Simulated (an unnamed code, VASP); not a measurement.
**Cross-check of TaC (TaC strained to the junction's net) between VASP and the unnamed code**

Wanted: the spread between two codes on one cell, functional and k mesh. The cell is generated by rule, not measured, and may not be a known phase. The structure shown is the end of the unnamed-code relaxation below.

Main program and level: unnamed code; plane waves, with VASP 6.6.1 beside it; PBE.

**1. Starting point**

The structure is trigonal, space group R-3m (No. 166). The conventional cell has a = 3.205 Å, b = 3.205 Å, c = 7.683 Å, α = 90.00°, β = 90.00°, γ = 120.00°. Ta has 6 C at 2.25 Å nearest. Nearest to C lie 6 Ta at 2.25 Å. Farther neighbours are not listed.

Coordinates:

```cif
data_structure
_symmetry_space_group_name_H-M 'R-3m:H'
_symmetry_Int_Tables_number 166
_cell_length_a 3.2050
_cell_length_b 3.2050
_cell_length_c 7.6833
_cell_angle_alpha 90.000
_cell_angle_beta 90.000
_cell_angle_gamma 120.000
_cell_volume 68.35
loop_
_atom_site_label
_atom_site_type_symbol
_atom_site_symmetry_multiplicity
_atom_site_Wyckoff_symbol
_atom_site_fract_x
_atom_site_fract_y
_atom_site_fract_z
_atom_site_occupancy
Ta1 Ta 3 a 0.00000 0.00000 0.00000 1
C1 C 3 b 0.33333 0.66667 0.16667 1
```

**2. The unnamed code: relaxation, PBE**

The unnamed code runs on its default PAW (the set named soft_2) files.

This run makes the geometry at which the two programs are then compared.

input.yaml reads:

```yaml
crystal:
  lattice:
    - [3.205, 0.0, 0.0]
    - [-1.6025, 2.7756114191, 0.0]
    - [0.0, 0.0, 7.6958687125]
  atoms:
    - { symbol: Ta, position: [0.0, 0.0, 0.0] }
    - { symbol: C, position: [0.3333333333, 0.6666666667, 0.1666666667] }
    - { symbol: Ta, position: [0.6666666667, 0.3333333333, 0.3333333333] }
    - { symbol: C, position: [0.0, 0.0, 0.5] }
    - { symbol: Ta, position: [0.3333333333, 0.6666666667, 0.6666666667] }
    - { symbol: C, position: [0.6666666667, 0.3333333333, 0.8333333333] }
kpoints:
  mp_grid: { grid: [12, 12, 4] }
scf:
  occupations: { method: fermi_dirac, width: 0.1 }
  max_iter: 150
hamiltonian:
  xc: pbe
relax:
  f_tol: 0.01
  max_steps: 40
  cell: { fix: [a, b, angles] }
```

Command:

```
> dft run input.yaml --threads 4 --pin off --max-ram 10240MiB --backend cpu --events-out ev --progress --plain --runs-dir out
```

Numbers of over 12 decimals in the logs are rounded to 6 here.

The log of the run:

```text
Engine: dft, aarch64-unknown-linux-gnu
Pseudopotentials: kind: paw
Pseudopotential: Ta, paw, valence charge 13, recommended cutoff 420 eV (normal), Ta.paw
Pseudopotential: C, paw, valence charge 4, recommended cutoff 420 eV (normal), C.paw
Functional definition: PBE
  parameter kappa = 0.804
  parameter beta = 0.066725
  exchange = pbe_x(kappa = kappa, mu = beta*pi^2/3)
  correlation = pbe_c(beta = beta)
Crystal: 6 atoms, lattice volume = 68.461 Å³
Basis set: ecut = 420 eV, 1345 PW (Γ), exchange–correlation on 48×48×108 points (8 copies of the dense FFT grid, shifted against one another)
Bands: 32, of which v1, the nominal top of the filled ones, is band 26 counted from 1 (25 counted from 0)
Symmetry: 36 space group operations
Space group: R-3m (ITA 166), of the structure as read, at distance tolerance 4.1e-5 Å
k-points: 69 of 576
Non-local potential: Ta, projectors of the file, l = 0: 3, l = 1: 2, l = 2: 2, l = 3: 1
Non-local potential: C, projectors of the file, l = 0: 2, l = 1: 2, l = 2: 1
PAW form: soft (Blöchl's): semilocal exchange-correlation on the pseudo side does not see the compensation charge
PAW one-centre angular grid: Ta, 590 points (default); XC on 64 Gauss nodes
PAW one-centre angular grid: C, 110 points (default); XC on 64 Gauss nodes
Initial density: superposition of atomic densities (neutral atoms: chi_scale 0, normalization atom), corrected by the library's trained network
Initial wavefunctions: pseudopotential atomic-orbital guess
Functional: x = pbe(κ = 0.804, μ = 0.219515), c = pbe(β = 0.066725)
SCF iter   1: F=—  HF=-30553.153054 eV  |F-HF|=—  |Δ(HF+E_count)|=         —  Δρ=2.18e-3  dr2=3.10e-3  ethr=1.77e-3  ⟨swp⟩=5.2  Hψ=9007  notcnv=0
preconditioner: auto → Kerker (q_TF=auto, 2.598 Å⁻¹)  [metal: Δε(μ)=0.018 eV  Ē_g=8.195 eV  σ=0.100 eV  W_gap=0.04  n_scr=24 (ndim 8)  ℏωp=23.3 eV  f_vac=0.000  D(μ)=1.74/eV (n_scr^D=4)]
SCF iter   2: F=—  HF=-30553.152414 eV  |F-HF|=—  |Δ(HF+E_count)|=   6.41e-4  Δρ=1.02e-3  dr2=3.93e-4  ethr=6.09e-6  ⟨swp⟩=2.0  Hψ=4289  notcnv=0
SCF iter   3: F=—  HF=-30553.152623 eV  |F-HF|=—  |Δ(HF+E_count)|=   2.09e-4  Δρ=3.66e-4  dr2=4.06e-5  ethr=7.70e-7  ⟨swp⟩=2.0  Hψ=3084  notcnv=0
SCF iter   4: F=—  HF=-30553.152695 eV  |F-HF|=—  |Δ(HF+E_count)|=   7.18e-5  Δρ=5.48e-5  dr2=1.98e-6  ethr=7.97e-8  ⟨swp⟩=2.1  Hψ=2905  notcnv=0
SCF iter   5: F=—  HF=-30553.152695 eV  |F-HF|=—  |Δ(HF+E_count)|=   2.34e-7  Δρ=1.57e-5  dr2=1.00e-7  ethr=3.88e-9  ⟨swp⟩=2.0  Hψ=3097  notcnv=0
SCF iter   6: F=-30553.152695 eV  HF=-30553.152695 eV  |F-HF|=4.18e-9  |Δ(HF+E_count)|=   2.16e-9  Δρ=4.13e-6  dr2=7.57e-9  ethr=1.96e-10  ⟨swp⟩=3.7  Hψ=6201  notcnv=0
SCF 1 converged in 6 iterations: F = -30553.152695 eV  dr2 = 7.57e-9
  greatest PAW one-centre occupation: 0.999 electrons in one spin orbital (limit 2), on the Ta atom at site 4 (counted from 0), in its partial waves of l = 0
relax step   1: F+E_penalty+E_count = -30553.15269504 eV  Δ(F+E_penalty+E_count) = +0.000e0 eV  max|allowed force component| = 1.933e-26 eV/Å  Δτ_max = 0.0000 Å  P = -5.557 GPa  Ω = 68.461 Å³  fix = [a, b, alpha, beta, gamma]  reactions: a -7.885, b -7.885 GPa  (6 SCF iters, dr2 threshold 1.00e-7 eV, accepted)
[...]
relax step   2: F+E_penalty+E_count = -30553.15296595 eV  Δ(F+E_penalty+E_count) = -2.709e-4 eV  max|allowed force component| = 2.027e-26 eV/Å  Δτ_max = 0.0000 Å  P = -4.423 GPa  Ω = 68.209 Å³  energy of the carried Pulay correction = +4.515e-4 eV  fix = [a, b, alpha, beta, gamma]  (4 SCF iters, dr2 threshold 6.00e-7 eV, rejected (line search))
[...]
relax step   3: F+E_penalty+E_count = -30553.15320995 eV  Δ(F+E_penalty+E_count) = -5.149e-4 eV  max|allowed force component| = 9.340e-28 eV/Å  Δτ_max = 0.0000 Å  P = -5.058 GPa  Ω = 68.350 Å³  energy of the carried Pulay correction = +1.996e-4 eV  fix = [a, b, alpha, beta, gamma]  reactions: a -7.585, b -7.585 GPa  (6 SCF iters, accepted)
[...]
relax step   4: F+E_penalty+E_count = -30553.15295600 eV  Δ(F+E_penalty+E_count) = +2.540e-4 eV  max|allowed force component| = 2.875e-27 eV/Å  Δτ_max = 0.0000 Å  P = -5.062 GPa  Ω = 68.350 Å³  fix = [a, b, alpha, beta, gamma]  reactions: a -7.587, b -7.587 GPa  stress off target by 1.17e-2 GPa on what of the cell is left free  SCF on the basis re-selected at this cell (its energy is not comparable with the rows above)  (3 SCF iters)
basis re-selected at this cell: Δ(F+E_penalty+E_count) = +2.540e-4 eV, ΔP = -0.004 GPa vs the last step (what re-selecting the basis moved, of the pressure what is left beyond the Pulay correction that the steps carried, after the strain that the cell walked since its last selection, with what the two solves' SCF thresholds leave and, on support functions, any second-order correction that the steps lacked; it is no m [...]
SCF converged after 3 iterations
Free energy (F): -30553.152956 eV
Harris-Foulkes:  -30553.152956 eV  (|F-HF|=8.37e-11)
Internal energy: -30553.093928 eV  (E = F + TS)
E sigma→0 (E₀):  -30553.123442 eV
Entropy (-TS):   -0.059028 eV (-9.838 meV/atom)
Fermi energy:    19.379436 eV
--- Per-component energies (eV) ---
  E_band       = -224.081998
  E_kinetic    = 1364.821830
  E_local      = -1713.234080  (includes V_loc(G=0)·N_el)
  E_nonlocal   = 121.648468
  E_hartree    = 578.191116
  E_xc         = -802.482661
  E_vxc        = -794.834094  (∫ρ·V_xc dr)
  E_paw        = -25486.940872  (= ΣΔE_a)
  E_vpaw       = -358.866668  (= ΣTr[D̂ρ^β])
  E_aug_tail   = 0.000474  (compensation charges beyond the density's cutoff)
  E_ewald      = -4615.098203
  E_smearing   = -0.059028  (= −TS)
  E_closure    = 0.000000  (closes the sum)
  Σ components = -30553.152956   (vs F -30553.152956, Δ=0.00e0)
--- Forces (eV/Å), atoms counted from 1 ---
  atom   1  Ta     0.00000000     0.00000000     0.00000000
  atom   2  C     -0.00000000     0.00000000     0.00000000
  atom   3  Ta    -0.00000000    -0.00000000     0.00000000
  atom   4  C     -0.00000000     0.00000000     0.00000000
  atom   5  Ta    -0.00000000     0.00000000     0.00000000
  atom   6  C     -0.00000000     0.00000000     0.00000000
  max |Σ_I F_I| component: 1.09e-27 eV/Å
--- Stress (GPa, compression-positive) ---
       -7.587283       0.000000      -0.000000
        0.000000      -7.587283       0.000000
       -0.000000       0.000000      -0.011706
  P = ⅓ Tr σ = -5.0621 GPa (-50.621 kbar)
--- Relaxed structure (3 steps of the walk, 2 accepted, 1 SCFs on fresh bases) ---
  F+E_penalty+E_count = -30553.15295600 eV   max|allowed force component| = 2.875e-27 eV/Å   (the final SCF, on the basis selected at the relaxed cell)
  cell:  # Å, volume = 68.3496 Å³
    - [3.205000, 0, 0]
    - [-1.602500, 2.775611, 0]
    - [0, 0, 7.683324]
  atoms:
    - { symbol: Ta, position: [0, 0, 0] }
    - { symbol: C, position: [0.333333, 0.666667, 0.166667] }
    - { symbol: Ta, position: [0.666667, 0.333333, 0.333333] }
    - { symbol: C, position: [0, 0, 0.500000] }
    - { symbol: Ta, position: [0.333333, 0.666667, 0.666667] }
    - { symbol: C, position: [0.666667, 0.333333, 0.833333] }
```

Elapsed: 5.3 s, on 4 threads of Arm Neoverse V2, shared host; peak memory 0.45 GiB.

The column dr2 measures how far the density is from self-consistency, as an energy; F and HF (Harris–Foulkes) agree once it is small.

**3. VASP: single point, PBE**

The same cell, functional, mesh and smearing now go to VASP, with its own data sets.

Lines of VASP's logs that name or quote its potential files are left out.

INCAR reads:

```
SYSTEM = TaC
PREC = Accurate
ENCUT = 600
EDIFF = 1E-06
NELM = 120
ISMEAR = -1
SIGMA = 0.1
LREAL = .FALSE.
ALGO = Normal
GGA = PE
NBANDS = 28
LASPH = .TRUE.
LORBIT = 11
LWAVE = .FALSE.
LCHARG = .FALSE.
ISIF = 2
GGA_COMPAT = .FALSE.
KPAR = 2
```

POSCAR reads:

```
TaC
1.0
    3.2050000000      0.0000000000      0.0000000000
   -1.6025000000      2.7756114191      0.0000000000
    0.0000000000      0.0000000000      7.6833238891
Ta C
3 3
Direct
    0.0000000000      0.0000000000      0.0000000000
    0.6666666667      0.3333333333      0.3333333333
    0.3333333333      0.6666666667      0.6666666667
    0.3333333333      0.6666666667      0.1666666667
    0.0000000000      0.0000000000      0.5000000000
    0.6666666667      0.3333333333      0.8333333333
```

KPOINTS reads:

```
Automatic mesh
0
Gamma
12 12 4
0 0 0
```

Potentials, in the order of the species: Ta_pv and C (PBE family, release 64).

Command:

```
> mpirun -np 2 vasp_std
```

The log of the run:

```text
[banner, memory and clock lines left out]
running    2 mpi-ranks, on    1 nodes
 distrk:  each k-point on    1 cores,    2 groups
 distr:  one band on    1 cores,    1 groups

 POSCAR found type information on POSCAR TaC
 POSCAR found :  2 types and       6 ions
 LDA part: xc-table for (Slater+PW92), standard interpolation
 POSCAR, INCAR and KPOINTS ok, starting setup
 FFT: planning ... GRIDC
 FFT: planning ... GRID_SOFT
 FFT: planning ... GRID
 WAVECAR not read
 entering main loop
       N       E                     dE             d eps       ncg     rms          rms(c)
DAV:   1     0.410155242354E+03    0.41016E+03   -0.26690E+04  3864   0.183E+03
DAV:   2    -0.530369981957E+02   -0.46319E+03   -0.45283E+03  4364   0.487E+02
DAV:   3    -0.765949441674E+02   -0.23558E+02   -0.23110E+02  4940   0.958E+01
DAV:   4    -0.770757747966E+02   -0.48083E+00   -0.47478E+00  4940   0.127E+01
DAV:   5    -0.770848440205E+02   -0.90692E-02   -0.89901E-02  5000   0.146E+00    0.402E+01
DAV:   6    -0.668051206914E+02    0.10280E+02   -0.61068E+01  4608   0.377E+01    0.160E+01
DAV:   7    -0.666576509651E+02    0.14747E+00   -0.19379E+00  4604   0.754E+00    0.769E+00
DAV:   8    -0.666162110652E+02    0.41440E-01   -0.15321E-01  4596   0.241E+00    0.624E-01
DAV:   9    -0.666123976553E+02    0.38134E-02   -0.49588E-02  5392   0.897E-01    0.254E-01
DAV:  10    -0.666116054616E+02    0.79219E-03   -0.10989E-02  4820   0.605E-01    0.913E-02
DAV:  11    -0.666114921877E+02    0.11327E-03   -0.38563E-04  4980   0.126E-01    0.356E-02
DAV:  12    -0.666114678571E+02    0.24331E-04   -0.22353E-04  4940   0.791E-02    0.146E-02
DAV:  13    -0.666114661173E+02    0.17398E-05   -0.87483E-06  4536   0.181E-02    0.342E-03
DAV:  14    -0.666114660585E+02    0.58827E-07   -0.23260E-07  2668   0.392E-03
   1 F= -.66611466E+02 E0= -.66581944E+02  d E =-.590449E-01
```

Parts of OUTCAR (step 3):

```text
ion  position               nearest neighbor table
   1  0.000  0.000  0.000-   4 2.25   6 2.25   4 2.25   6 2.25   6 2.25   4 2.25   2 3.16   3 3.16
                             3 3.16   2 3.16   3 3.16   2 3.16
   2  0.667  0.333  0.333-   4 2.25   4 2.25   5 2.25   4 2.25   5 2.25   5 2.25   1 3.16   1 3.16
                             1 3.16   3 3.16   3 3.16   3 3.16
   3  0.333  0.667  0.667-   6 2.25   6 2.25   5 2.25   6 2.25   5 2.25   5 2.25   1 3.16   1 3.16
                             1 3.16   2 3.16   2 3.16   2 3.16
   4  0.333  0.667  0.167-   2 2.25   2 2.25   1 2.25   2 2.25   1 2.25   1 2.25
   5  0.000  0.000  0.500-   2 2.25   3 2.25   3 2.25   2 2.25   2 2.25   3 2.25
   6  0.667  0.333  0.833-   3 2.25   3 2.25   1 2.25   3 2.25   1 2.25   1 2.25

  LATTYP: Found a hexagonal cell.
 ALAT       =     3.2050000000
 C/A-ratio  =     2.3972929451

 Subroutine GETGRP returns: Found 12 space group operations
 (whereof 12 operations were pure point group operations)

The static configuration has the point symmetry D_3d.

 Found     69 irreducible k-points:

   k-points           NKPTS =     69   k-points in BZ     NKDIM =     69   number of bands    NBANDS=     28

   dimension x,y,z NGX =    28 NGY =   28 NGZ =   64
   dimension x,y,z NGXF=    56 NGYF=   56 NGZF=  128

   ENCUT  =  600.0 eV  44.10 Ry    6.64 a.u.   6.40  6.40 15.35*2*pi/ulx,y,z

   NELECT =      45.0000    total number of electrons

 k-points in reciprocal lattice and weights: Automatic mesh
   0.00000000  0.00000000  0.00000000       0.002
   0.08333333 -0.00000000  0.00000000       0.010
   0.16666667  0.00000000  0.00000000       0.010
   0.25000000  0.00000000  0.00000000       0.010
   0.33333333 -0.00000000  0.00000000       0.010
   0.41666667 -0.00000000  0.00000000       0.010
   0.50000000  0.00000000  0.00000000       0.005
   0.08333333  0.08333333  0.00000000       0.010
   0.16666667  0.08333333  0.00000000       0.021
[...]
0.33333333  0.25000000  0.50000000       0.021
   0.33333333  0.33333333  0.50000000       0.003

 average (electrostatic) potential at core
       1 -35.6693       2 -35.6693       3 -35.6693       4 -47.0107       5 -47.0107
       6 -47.0107

 E-fermi :   8.0934

 k-point     1 :       0.0000    0.0000    0.0000
  band No.  band energies     occupation
    ...
     20       6.7048      2.00000
     21       7.0162      1.99996
     22       7.5794      1.98836
     23       7.5794      1.98835
     24       7.7418      1.94228
     25       8.7199      0.00380
     26       8.7199      0.00380
     27       9.4601      0.00000
     28       9.4602      0.00000

 k-point     2 :       0.0833   -0.0000    0.0000
  band No.  band energies     occupation
    ...
     20       6.2540      2.00000
     21       6.3938      2.00000
     22       7.1280      1.99987
     23       7.6327      1.98024
     24       8.1699      0.63523
     25       8.4530      0.05338
     26       9.0220      0.00019
     27       9.4069      0.00000
     28       9.4276      0.00000

 k-point     3 :       0.1667    0.0000    0.0000
  band No.  band energies     occupation
    ...
     20       5.2449      2.00000
     21       5.4273      2.00000
     22       7.2772      1.99943
     23       7.5006      1.99468
     24       8.0908      1.01327
     25       8.8517      0.00102
     26       8.8736      0.00082
     27       9.9917      0.00000
     28      10.6911      0.00000

  Total       -3.0035334     -3.0035334      0.2179494      0.0000000      0.0000000      0.0000000
  in kB      -70.4056017    -70.4056017      5.1089360      0.0000000      0.0000000      0.0000000
  external PRESSURE =     -45.2340891 kB  Pullay stress =       0.0000000 kB

  energy-cutoff  :      600.00
  volume of cell :       68.35
      direct lattice vectors                 reciprocal lattice vectors
     3.205000000  0.000000000  0.000000000     0.312012480  0.180140490  0.000000000
    -1.602500000  2.775611419  0.000000000     0.000000000  0.360280979  0.000000000
     0.000000000  0.000000000  7.683323889     0.000000000  0.000000000  0.130152004

 POSITION                                       TOTAL-FORCE (eV/Angst)
 -----------------------------------------------------------------------------------
      0.00000      0.00000      0.00000         0.000000      0.000000      0.000000
      1.60250      0.92520      2.56111         0.000000      0.000000     -0.000000
     -0.00000      1.85041      5.12222        -0.000000      0.000000      0.000000
     -0.00000      1.85041      1.28055        -0.000000      0.000000      0.000000
      0.00000      0.00000      3.84166        -0.000000      0.000000      0.000000
      1.60250      0.92520      6.40277         0.000000     -0.000000      0.000000
 -----------------------------------------------------------------------------------
    total drift:                               -0.000000      0.000000      0.000000

  FREE ENERGIE OF THE ION-ELECTRON SYSTEM (eV)
  ---------------------------------------------------
  free  energy   TOTEN  =       -66.6114660585 eV

  energy  without entropy=      -66.5524211598  energy(sigma->0) =      -66.58194361

 total charge
# of ion       s       p       d       tot
------------------------------------------
    1        0.294   6.256   2.344   8.894
    2        0.294   6.256   2.344   8.894
    3        0.294   6.256   2.344   8.894
    4        0.860   1.564   0.000   2.423
    5        0.860   1.564   0.000   2.423
    6        0.860   1.564   0.000   2.423
--------------------------------------------------
tot          3.462  23.457   7.032  33.952

[... 3 further parts left out ...]
```

The run ends at a pressure of -4.52 GPa.

**4. Side by side**

Known differences besides the potentials themselves: the data sets hold 51 valence electrons in the unnamed code (on its default PAW (the set named soft_2) files) and 45 in VASP; the cutoff is 420 eV in the unnamed code and 600 eV in VASP; the unnamed code's pressure holds a Pulay correction, VASP's none. Total energies have different zeros and are not compared.

The two programs side by side:

```
      quantity  unnamed  VASP  difference
pressure (GPa)   -5.06  -4.52       -0.54
```

**5. Outcome**

```json
{
  "difference in pressure (single point, PBE)": "-0.54 GPa"
}
```

The difference in pressure is -0.54 GPa (single point, PBE), within the 1 GPa picked in this series as the mark of a large difference. The data sets hold unlike numbers of valence electrons (51 in the unnamed code and 45 in VASP), so part of the differences may come from the potentials. Such differences can come from data sets, numerical settings and the points named under the comparisons, not from the functional's error against experiment.

[Lines on the potential files, build, host, timing and source positions are cut from VASP's logs without a mark.]

[Logs are printed without paths, hosts, clocks, repeated set-up lines and the standing remarks that a program may print on its own settings, such as how far it seeks lower states.]

[Hosts, paths, dates, database ids (printed as entryN), source tags and the programs' standing remarks are cut or masked in the printed files.]

[VASP runs that did not converge can be left out without a line of their own.]
